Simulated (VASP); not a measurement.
Here is the system:

```
CELL_PARAMETERS angstrom
      1.75090    -3.03265     0.00000
      1.75090     3.03265     0.00000
      0.00000     0.00000     5.39899
ATOMIC_POSITIONS crystal
  Tm 0.33333 0.66667 0.25000
  Tm 0.66667 0.33333 0.75000
```

All values below come from PBEsol GGA, VASP's PBE PAW potentials (set 64) (plane waves; VASP). Numerical set-up: 480 eV cut-off, 12×12×6 Γ-centred mesh, first-order Methfessel-Paxton smearing of 0.10 eV, potentials Tm_3.

The 4f electrons are frozen in the core of the lanthanide potential, so 4f levels and their magnetism are missing. Energy and stress use the plane-wave basis of the starting cell.

**Question.** The ions, cell shape and volume at an external pressure of 30.0 GPa are relaxed. Which structure does the run end with?

**Answer.** 
```
CELL_PARAMETERS angstrom
      1.52564    -2.64249     0.00000
      1.52564     2.64249     0.00000
      0.00000     0.00000     4.93532
ATOMIC_POSITIONS crystal
  Tm 0.33333 0.66667 0.25000
  Tm 0.66667 0.33333 0.75000
```
Space group P6_3/mmc (194), at a tolerance of 0.03 Å.

**Question.** How do energy and volume change from the first to the last step?

**Answer.** The energy (σ→0) changes by +652.3 meV/atom and the volume by -30.6 %, in 12 ionic steps.

The compound is Tm in the hcp structure. This run relaxes it under an external pressure of 30 GPa. Symmetry was kept, so distortions that lower it aren't found. Nor are other stackings of the close-packed layers, which real Tm takes up at such pressures in place of hcp.
